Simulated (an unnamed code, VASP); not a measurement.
# W10Se (W(100)-c(2x2)-Se, hollow site): VASP beside the unnamed code, part 2 of 2

Wanted: the spread between two codes on one cell, functional and k mesh. The structure shown is the start of the unnamed-code relaxation below; VASP solves that cell, so the two are compared at the walk's first step.

VASP 6.6.1 and the unnamed code.

So far: Starting point; the unnamed code: relaxation, PBEsol.

## 3. VASP: single point, PBEsol, start cell

Level of this step: PBEsol, no spin polarisation; plane waves and PAW (W, Se) (VASP).

The same cell, functional, mesh and smearing now go to VASP, with its own data sets.

Lines of VASP's logs that name or quote its potential files are left out.

The input, INCAR:

```
SYSTEM = W10Se
PREC = Accurate
ENCUT = 520
EDIFF = 1E-06
NELM = 120
ISMEAR = -1
SIGMA = 0.1
LREAL = .FALSE.
ALGO = Normal
GGA = PS
NBANDS = 44
LASPH = .TRUE.
LORBIT = 11
LWAVE = .FALSE.
LCHARG = .FALSE.
ISIF = 2
LDIPOL = .TRUE.
IDIPOL = 3
DIPOL = 0.5 0.5 0.481
LVHAR = .TRUE.
GGA_COMPAT = .FALSE.
NELMDL = -8
KPAR = 2
```

The input, POSCAR:

```
W10Se
1.0
    4.4689148571      0.0000000000      0.0000000000
    0.0000000000      4.4689148571      0.0000000000
    0.0000000000      0.0000000000     25.1304408303
W Se
10 1
Direct
    0.9999999041      0.0000000000      0.3382352127
    0.4999999041      0.5000000000      0.3382352127
    0.9999999041      0.5000000000      0.4011071699
    0.4999999041      0.0000000000      0.4011071699
    0.9999999041      0.0000000000      0.4639791271
    0.4999999041      0.5000000000      0.4639791271
    0.9999999041      0.5000000000      0.5268510843
    0.4999999041      0.0000000000      0.5268510843
    0.9999999041      0.0000000000      0.5897230415
    0.4999999041      0.5000000000      0.5897230415
    0.4999999041      0.0000000000      0.6617647940
```

The input, KPOINTS:

```
Automatic mesh
0
Gamma
6 6 1
0 0 0
```

The projector-augmented-wave data sets are W and Se (PBE family, release 64).

On the command line:

```bash
> mpirun -np 2 vasp_std
```

Numbers of over 12 decimals in the logs are rounded to 6 here.

Output:

```text
[banner, memory and clock lines left out]
running    2 mpi-ranks, on    1 nodes
 distrk:  each k-point on    1 cores,    2 groups
 distr:  one band on    1 cores,    1 groups

 POSCAR found type information on POSCAR W Se
 POSCAR found :  2 types and      11 ions
|                                                                             |
|               ----> ADVICE to this user running VASP <----                  |
|                                                                             |
|     You enforced a specific xc type in the INCAR file but a different       |
|     [... a line on the potential file left out ...]
|     I HOPE YOU KNOW WHAT YOU ARE DOING!                                     |
|                                                                             |

 LDA part: xc-table for (Slater+PW92), standard interpolation
 POSCAR, INCAR and KPOINTS ok, starting setup
 FFT: planning ... GRIDC
 FFT: planning ... GRID_SOFT
 FFT: planning ... GRID
 WAVECAR not read
 entering main loop
       N       E                     dE             d eps       ncg     rms          rms(c)
DAV:   1     0.352189705127E+03    0.35219E+03   -0.24065E+04   880   0.118E+03
DAV:   2    -0.929783420924E+02   -0.44517E+03   -0.42083E+03  1256   0.252E+02
DAV:   3    -0.141370913424E+03   -0.48393E+02   -0.46625E+02  1064   0.809E+01
DAV:   4    -0.144551514812E+03   -0.31806E+01   -0.31205E+01  1416   0.189E+01
DAV:   5    -0.144658101492E+03   -0.10659E+00   -0.10590E+00  1400   0.356E+00
DAV:   6    -0.144662538121E+03   -0.44366E-02   -0.44127E-02  1504   0.585E-01
DAV:   7    -0.144662781448E+03   -0.24333E-03   -0.24200E-03  1416   0.115E-01
DAV:   8    -0.144662794106E+03   -0.12658E-04   -0.12574E-04  1488   0.225E-02    0.595E+01
DAV:   9    -0.153646686761E+03   -0.89839E+01   -0.10635E+02  1528   0.310E+01    0.341E+01
DAV:  10    -0.404277349767E+03   -0.25063E+03   -0.30013E+03  1616   0.153E+02    0.497E+01
DAV:  11    -0.164631157798E+03    0.23965E+03   -0.98387E+02  1528   0.102E+02    0.284E+01
DAV:  12    -0.143001147413E+03    0.21630E+02   -0.27804E+02  1416   0.600E+01    0.174E+01
DAV:  13    -0.137137981180E+03    0.58632E+01   -0.44837E+01  1456   0.232E+01    0.106E+01
DAV:  14    -0.135643112421E+03    0.14949E+01   -0.56271E+00  1472   0.804E+00    0.732E+00
[...]
DAV:  32    -0.134417046941E+03   -0.92995E-05   -0.18782E-06   808   0.396E-03    0.554E-03
DAV:  33    -0.134417054111E+03   -0.71702E-05   -0.17546E-06   768   0.314E-03    0.317E-03
DAV:  34    -0.134417063199E+03   -0.90878E-05   -0.78762E-07   704   0.306E-03    0.234E-03
DAV:  35    -0.134417069616E+03   -0.64178E-05   -0.55234E-07   648   0.240E-03    0.307E-03
DAV:  36    -0.134417075542E+03   -0.59258E-05   -0.47178E-07   688   0.237E-03    0.261E-03
DAV:  37    -0.134417083016E+03   -0.74734E-05   -0.85563E-07   720   0.287E-03    0.127E-03
DAV:  38    -0.134417086051E+03   -0.30353E-05   -0.20379E-07   608   0.172E-03    0.871E-04
DAV:  39    -0.134417086339E+03   -0.28775E-06   -0.77254E-08   560   0.102E-03
   1 F= -.13441709E+03 E0= -.13425319E+03  d E =-.327787E+00
```

From OUTCAR (step 3):

```text
ion  position               nearest neighbor table
   1  1.000  0.000  0.338-   3 2.74   4 2.74   3 2.74   4 2.74   2 3.16   2 3.16   2 3.16   2 3.16
                             5 3.16
   2  0.500  0.500  0.338-   3 2.74   4 2.74   4 2.74   3 2.74   1 3.16   1 3.16   1 3.16   1 3.16
                             6 3.16
   3  1.000  0.500  0.401-   1 2.74   2 2.74   5 2.74   6 2.74   1 2.74   5 2.74   2 2.74   6 2.74
                             4 3.16   4 3.16   4 3.16   4 3.16   7 3.16
   4  0.500  0.000  0.401-   1 2.74   2 2.74   5 2.74   6 2.74   2 2.74   6 2.74   1 2.74   5 2.74
                             3 3.16   3 3.16   3 3.16   3 3.16   8 3.16
   5  1.000  0.000  0.464-   7 2.74   8 2.74   7 2.74   8 2.74   3 2.74   3 2.74   4 2.74   4 2.74
                             6 3.16   6 3.16   6 3.16   6 3.16   9 3.16   1 3.16
   6  0.500  0.500  0.464-   7 2.74   8 2.74   8 2.74   7 2.74   4 2.74   3 2.74   3 2.74   4 2.74
                             5 3.16   5 3.16   5 3.16   5 3.16  10 3.16   2 3.16
   7  1.000  0.500  0.527-   5 2.74   6 2.74   5 2.74   6 2.74   9 2.74   9 2.74  10 2.74  10 2.74
                             8 3.16   8 3.16   8 3.16   8 3.16   3 3.16
   8  0.500  0.000  0.527-   5 2.74   6 2.74   6 2.74   5 2.74   9 2.74  10 2.74  10 2.74   9 2.74
                             7 3.16   7 3.16   7 3.16   7 3.16   4 3.16
   9  1.000  0.000  0.590-   7 2.74   8 2.74   7 2.74   8 2.74  11 2.88  11 2.88  10 3.16  10 3.16
                            10 3.16  10 3.16   5 3.16
  10  0.500  0.500  0.590-   7 2.74   8 2.74   8 2.74   7 2.74  11 2.88  11 2.88   9 3.16   9 3.16
                             9 3.16   9 3.16   6 3.16
  11  0.500  0.000  0.662-   9 2.88  10 2.88  10 2.88   9 2.88

  LATTYP: Found a simple tetragonal cell.
 ALAT       =     4.4689148571
 C/A-ratio  =     5.6233876979

 Subroutine GETGRP returns: Found  8 space group operations
 (whereof  4 operations were pure point group operations)

The static configuration has the point symmetry C_2v.
 The point group associated with its full space group is C_4v.

 Found     10 irreducible k-points:

   k-points           NKPTS =     10   k-points in BZ     NKDIM =     10   number of bands    NBANDS=     44

   dimension x,y,z NGX =    36 NGY =   36 NGZ =  192
   dimension x,y,z NGXF=    72 NGYF=   72 NGZF=  384

   ENCUT  =  520.0 eV  38.22 Ry    6.18 a.u.   8.31  8.31 46.73*2*pi/ulx,y,z

   NELECT =      66.0000    total number of electrons

 k-points in reciprocal lattice and weights: Automatic mesh
   0.00000000  0.00000000  0.00000000       0.028
   0.16666667  0.00000000  0.00000000       0.111
   0.33333333  0.00000000  0.00000000       0.111
   0.50000000  0.00000000  0.00000000       0.056
   0.16666667  0.16666667  0.00000000       0.111
   0.33333333  0.16666667  0.00000000       0.222
   0.50000000  0.16666667  0.00000000       0.111
   0.33333333  0.33333333  0.00000000       0.111
   0.50000000  0.33333333  0.00000000       0.111
   0.50000000  0.50000000  0.00000000       0.028

 dipolmoment           0.000000      0.000000      0.075245 electrons x Angstroem

 average (electrostatic) potential at core
       1 -45.7154       2 -45.7154       3 -45.5268       4 -45.5654       5 -45.7456
       6 -45.7456       7 -45.4582       8 -45.4278       9 -45.8550      10 -45.8550
      11 -58.7067

 E-fermi :  -0.3528

 k-point     1 :       0.0000    0.0000    0.0000
  band No.  band energies     occupation
    ...
     28      -0.8798      1.98977
     29      -0.8798      1.98977
     30      -0.7835      1.97341
     31      -0.6867      1.93152
     32      -0.6032      1.84891
     33      -0.1713      0.28004
     34      -0.1713      0.28004
     35       0.0109      0.05129
     36       1.1488      0.00000
     37       1.1687      0.00000
    ...

 k-point     2 :       0.1667    0.0000    0.0000
  band No.  band energies     occupation
    ...
     29      -0.9160      1.99287
     30      -0.8816      1.98995
     31      -0.6283      1.88041
     32      -0.5975      1.84064
     33      -0.2858      0.67708
     34       0.2626      0.00424
     35       0.5590      0.00022
     36       0.6325      0.00011
     37       0.8716      0.00001
     38       0.8904      0.00001
    ...

 k-point     3 :       0.3333    0.0000    0.0000
  band No.  band energies     occupation
    ...
     30      -0.7851      1.97384
     31      -0.7059      1.94313
     32      -0.6411      1.89400
     33      -0.3470      0.97123
     34      -0.3166      0.82094
     35      -0.0426      0.08607
     36       0.1545      0.01245
     37       0.4903      0.00044
     38       0.6240      0.00011
     39       1.0701      0.00000
    ...

  Total      -24.0581456    -24.0581456    -18.4254379      0.0000000      0.0000000      0.0000000
  in kB      -76.8012810    -76.8012810    -58.8198799      0.0000000      0.0000000      0.0000000
  external PRESSURE =     -70.8074806 kB  Pullay stress =       0.0000000 kB

  energy-cutoff  :      520.00
  volume of cell :      501.89
      direct lattice vectors                 reciprocal lattice vectors
     4.468914857  0.000000000  0.000000000     0.223767969  0.000000000  0.000000000
     0.000000000  4.468914857  0.000000000     0.000000000  0.223767969  0.000000000
     0.000000000  0.000000000 25.130440830     0.000000000  0.000000000  0.039792378

 POSITION                                       TOTAL-FORCE (eV/Angst)
 -----------------------------------------------------------------------------------
      4.46891      0.00000      8.50000         0.000000      0.000000      2.096979
      2.23446      2.23446      8.50000         0.000000      0.000000      2.096979
      4.46891      2.23446     10.08000         0.000000      0.000000     -1.603767
      2.23446      0.00000     10.08000         0.000000      0.000000     -1.525270
      4.46891      0.00000     11.66000         0.000000      0.000000      0.155960
      2.23446      2.23446     11.66000         0.000000      0.000000      0.155960
      4.46891      2.23446     13.24000         0.000000      0.000000      1.362224
      2.23446      0.00000     13.24000         0.000000      0.000000      0.088976
      4.46891      0.00000     14.82000         0.000000      0.000000     -0.476312
      2.23446      2.23446     14.82000         0.000000      0.000000     -0.476312
      2.23446      0.00000     16.63044         0.000000      0.000000     -1.875418
 -----------------------------------------------------------------------------------
    total drift:                                0.000191      0.000000     -0.000461

  FREE ENERGIE OF THE ION-ELECTRON SYSTEM (eV)
  ---------------------------------------------------
  free  energy   TOTEN  =      -134.4170863385 eV

  energy  without entropy=     -134.0892997919  energy(sigma->0) =     -134.25319307

 vacuum level on the upper side and lower side of the slab         4.682         4.000

 total charge
# of ion       s       p       d       tot
------------------------------------------
    1        0.626   0.388   3.993   5.007
    2        0.626   0.388   3.993   5.007
    3        0.676   0.681   4.188   5.545
    4        0.675   0.685   4.180   5.540
    5        0.671   0.704   4.176   5.552
    6        0.671   0.704   4.176   5.552
    7        0.671   0.708   4.180   5.558
    8        0.681   0.684   4.209   5.575
    9        0.584   0.496   3.974   5.054
   10        0.584   0.496   3.974   5.054
   11        1.471   2.210   0.034   3.716
--------------------------------------------------
tot          7.936   8.144  41.078  57.158

[... 3 further parts left out ...]
```

This run has no spin polarisation, so a moment on W, if there is one, isn't seen. The data set W keeps the semicore shell frozen, which is cheaper and a little less accurate.

## 4. Differences

Known differences besides the potentials themselves: the data sets hold 156 valence electrons in the unnamed code (on its default PAW (the set named soft_2) files) and 66 in VASP; the cutoff is 420 eV in the unnamed code and 520 eV in VASP; the unnamed code makes its cores anew for this functional, VASP keeps those of its PBE data sets. Total energies have different zeros and are not compared.

Forces on 8 of the 11 atoms, those with the largest forces and the largest differences (eV/Å; atoms numbered as in POSCAR):

```
atom       unnamed x, y, z          VASP x, y, z
  W1   0.000, 0.000, 1.885   0.000, 0.000, 2.097
  W2   0.000, 0.000, 1.885   0.000, 0.000, 2.097
  W3  0.000, 0.000, -1.581  0.000, 0.000, -1.604
  W4  0.000, 0.000, -1.502  0.000, 0.000, -1.525
  W7   0.000, 0.000, 1.328   0.000, 0.000, 1.362
  W9  0.000, 0.000, -0.274  0.000, 0.000, -0.476
 W10  0.000, 0.000, -0.274  0.000, 0.000, -0.476
Se11  0.000, 0.000, -1.822  0.000, 0.000, -1.875
```

The forces differ by 74 meV/Å r.m.s., which is 9.6 % of the r.m.s. force of 0.770 eV/Å (both taken over all components). Where the cell holds vacuum, a pressure given here is an average over it and none of the material.

## 5. Results

| Quantity | Value |
| --- | --- |
| r.m.s. force difference (single point, PBEsol, start cell) | 9.6 % of the r.m.s. force |

In words: The r.m.s. force difference is 9.6 % of the r.m.s. force (single point, PBEsol, start cell), beyond the 3 % picked in this series as the mark of a large difference. The data sets hold unlike numbers of valence electrons (156 in the unnamed code and 66 in VASP), so part of the differences may come from the potentials. What causes the difference of the single point, PBEsol, start cell pair stays open here. VASP runs on this material, other cells and data sets included, that failed, so that no pair exists: single point, PBEsol (not converged) and single point, PBEsol (timeout). How closely two codes agree says nothing of how well the functional describes the real material.

[Lines on the potential files, build, host, timing and source positions are cut from VASP's logs without a mark.]

[Logs are printed without paths, hosts, clocks, repeated set-up lines and the standing remarks that a program may print on its own settings, such as how far it seeks lower states.]

[Hosts, paths, dates, database ids (printed as entryN), source tags and the programs' standing remarks are cut or masked in the printed files.]

[VASP runs that did not converge can be left out without a line of their own.]
